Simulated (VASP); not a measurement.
Calculation: LDA (Ceperley-Alder, Perdew-Zunger), VASP's LDA PAW potentials (set 64) (plane waves; VASP 6.6.1).

The input files of a VASP run:

**INCAR**
```
SYSTEM = Li
PREC = Accurate; ENCUT = 620; LREAL = F
LASPH = T
EDIFF = 1E-6; NELM = 100; ALGO = Normal
ISMEAR = 1; SIGMA = 0.1
IBRION = 2; NSW = 40; ISIF = 3
EDIFFG = -0.02; PSTRESS = 200
LWAVE = F; LCHARG = F
```

**KPOINTS**
```
Automatic mesh
0
Gamma
18 18 18
0 0 0
```

**POSCAR**
```
Li
1.0
 -1.4020646312   1.4020646312   1.4020646312
  1.4020646312  -1.4020646312   1.4020646312
  1.4020646312   1.4020646312  -1.4020646312
Li
1
Direct
  0.0000000000   0.0000000000   1.0000000000
```

POTCAR, in this order: Li_sv (LDA.64 set). Program: vasp_std.

### Question
Predict the energy per atom (σ→0, without the PV term), band gap (on the k-mesh).

### Answer

```
Property                                                    Result
------------------------  ----------------------------------------
energy per atom (σ→0)                               -1.700 eV/atom
band gap (on the k-mesh)  none (metal, semimetal or under 0.01 eV)
```

OSZICAR:
```
...
DAV:   4    -0.168764390870E+01   -0.44234E-02   -0.44234E-02  2610   0.969E-01
DAV:   5    -0.168765627377E+01   -0.12365E-04   -0.12365E-04  2345   0.542E-02    0.774E-01
DAV:   6    -0.169495946407E+01   -0.73032E-02   -0.15396E-03  2550   0.303E-01    0.495E-01
DAV:   7    -0.170006061709E+01   -0.51012E-02   -0.43888E-03  2775   0.481E-01    0.407E-02
DAV:   8    -0.170004544566E+01    0.15171E-04   -0.56003E-05  2705   0.814E-02    0.616E-03
DAV:   9    -0.170004735799E+01   -0.19123E-05   -0.88409E-06  2245   0.368E-02    0.188E-03
DAV:  10    -0.170004742921E+01   -0.71217E-07   -0.60716E-08  1215   0.374E-03
   1 F= -.32384124E+00 E0= -.32357191E+00  d E =-.323841E+00
```

The compound is Li in the bcc structure. It was relaxed first under an external pressure of 20 GPa. With PSTRESS set, F and E0 in the last line of OSZICAR include the PV term (1.376 eV), while the energy per atom above doesn't.
